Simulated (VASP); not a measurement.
All values below come from PBE GGA, VASP's PBE PAW potentials (set 64) (plane waves; VASP 6.6.1).

The input files of a VASP run:

### KPOINTS
```
Automatic mesh
0
Gamma
11 11 6
0 0 0
```

File POSCAR:
```
Ho
1
    1.7900000000    -3.1003710000     0.0000000000
    1.7900000000     3.1003710000     0.0000000000
    0.0000000000     0.0000000000     5.6200000000
Ho
2
Direct
  0.3333330000   0.6666670000   0.2500000000
  0.6666670000   0.3333330000   0.7500000000
```

### INCAR
```
! general
SYSTEM  = Ho
PREC    = Accurate
ENCUT   = 400   ! plane-wave cut-off (eV)
LREAL   = .FALSE.   ! projection in real space or not
LASPH   = .TRUE.

! electronic loop
EDIFF   = 1E-6   ! SCF stop (eV)
NELM    = 100   ! most electronic steps
ALGO    = Normal   ! blocked Davidson
LMAXMIX = 6   ! l cut-off of mixed one-centre charges

! smearing
ISMEAR  = 1
SIGMA   = 0.1   ! width (eV)

! functional
GGA     = PE   ! PBE

! ions
ISIF    = 2

! output
LWAVE   = .FALSE.
LCHARG  = .FALSE.
```

POTCAR, in this order: Ho_3 (PBE.64 set). Program: vasp_std.

The resulting files:

**OSZICAR**
```
       N       E                     dE             d eps       ncg     rms          rms(c)
DAV:   1     0.582534210338E+02    0.58253E+02   -0.76503E+03  1973   0.108E+03
DAV:   2    -0.531241695715E+01   -0.63566E+02   -0.62224E+02  2502   0.455E+02
DAV:   3    -0.883083809677E+01   -0.35184E+01   -0.33476E+01  2808   0.751E+01
DAV:   4    -0.901701357963E+01   -0.18618E+00   -0.16375E+00  2818   0.102E+01
DAV:   5    -0.902232491868E+01   -0.53113E-02   -0.53579E-02  2750   0.198E+00    0.241E+01
DAV:   6    -0.902315565200E+01   -0.83073E-03   -0.25665E-02  2769   0.209E+00    0.144E+01
DAV:   7    -0.903173086849E+01   -0.85752E-02   -0.47204E-02  2656   0.293E+00    0.305E-01
DAV:   8    -0.903143870893E+01    0.29216E-03   -0.29054E-03  2422   0.581E-01    0.610E-02
DAV:   9    -0.903145713780E+01   -0.18429E-04   -0.21417E-04  2811   0.172E-01    0.325E-02
DAV:  10    -0.903145079170E+01    0.63461E-05   -0.26403E-05  2798   0.537E-02    0.416E-02
DAV:  11    -0.903145145701E+01   -0.66531E-06   -0.15546E-06  1727   0.141E-02
   1 F= -.90314515E+01 E0= -.90324383E+01  d E =0.296050E-02
```

OUTCAR:
```
------------------------ aborting loop because EDIFF is reached ----------------------------------------
  FORCE on cell =-STRESS in cart. coord.  units (eV):
  Direction    XX          YY          ZZ          XY          YZ          ZX
  --------------------------------------------------------------------------------------
  Total        0.2338214      0.2338214     -0.1902504      0.0000000     -0.0000000     -0.0000000
  in kB        6.0056742      6.0056744     -4.8865594      0.0000000     -0.0000000     -0.0000000
  external PRESSURE =       2.3749297 kB  Pullay stress =       0.0000000 kB
  volume of cell :       62.38
      direct lattice vectors                 reciprocal lattice vectors
     1.790000000 -3.100371000  0.000000000     0.279329609 -0.161271022  0.000000000
     1.790000000  3.100371000  0.000000000     0.279329609  0.161271022  0.000000000
     0.000000000  0.000000000  5.620000000     0.000000000  0.000000000  0.177935943
 POSITION                                       TOTAL-FORCE (eV/Angst)
 -----------------------------------------------------------------------------------
      1.79000      1.03346      1.40500         0.000000      0.000000      0.000000
      1.79000     -1.03346      4.21500         0.000000     -0.000000      0.000000
 -----------------------------------------------------------------------------------
    total drift:                               -0.000002      0.000090     -0.000011
  FREE ENERGIE OF THE ION-ELECTRON SYSTEM (eV)
  ---------------------------------------------------
  free  energy   TOTEN  =        -9.0314514570 eV

  energy  without entropy=       -9.0344119559  energy(sigma->0) =       -9.03243829
```
(Selected blocks of OUTCAR.)

### OUTCAR
```
 val. band max:        2.9963413258   @ k =   0.4545   0.0909   0.3333

 cond. band min:       3.0182855177   @ k =   0.4545   0.0000   0.3333


 Fermi energy:         3.0066754074

 k-point     1 :       0.0000    0.0000    0.0000
  band No.  band energies     occupation
      1     -21.3224      2.00000
      2     -20.7910      2.00000
      3     -20.7910      2.00000
      4     -20.6890      2.00000
      5     -20.6890      2.00000
      6     -20.6450      2.00000
      7      -2.3080      2.00000
      8       0.7769      2.00000
      9       4.1065     -0.00000
     10       4.8770     -0.00000
     11       4.8771     -0.00000
     12       5.2308      0.00000
     13       5.5796      0.00000

 k-point     2 :       0.0909    0.0000    0.0000
  band No.  band energies     occupation
      1     -21.3059      2.00000
      2     -20.8247      2.00000
      3     -20.8025      2.00000
      4     -20.7247      2.00000
      5     -20.6934      2.00000
      6     -20.6529      2.00000
      7      -2.1115      2.00000
      8       0.9693      2.00000
      9       3.8921     -0.00000
     10       4.4197     -0.00000
     11       5.0645      0.00000
     12       5.3369      0.00000
     13       5.5761      0.00000

 k-point     3 :       0.1818    0.0000    0.0000
  band No.  band energies     occupation
      1     -21.2590      2.00000
      2     -20.9153      2.00000
      3     -20.8322      2.00000
      4     -20.8178      2.00000
      5     -20.7062      2.00000
      6     -20.6766      2.00000
      7      -1.5542      2.00000
      8       1.4712      2.00000
      9       3.3759     -0.00000
     10       3.7623     -0.00000
     11       4.8446     -0.00000
     12       5.3808      0.00000
     13       5.4912      0.00000

 k-point     4 :       0.2727    0.0000    0.0000
  band No.  band energies     occupation
      1     -21.1895      2.00000
      2     -21.0344      2.00000
      3     -20.9339      2.00000
...
```

The 4f electrons are frozen in the core of the lanthanide potential, so 4f levels and their magnetism are missing. Ho is a metal: the "val. band max" and "cond. band min" above are only the mesh levels next to the Fermi energy, not the edges of a gap.

The compound is Ho in the hcp structure. The cell was not relaxed at this level.
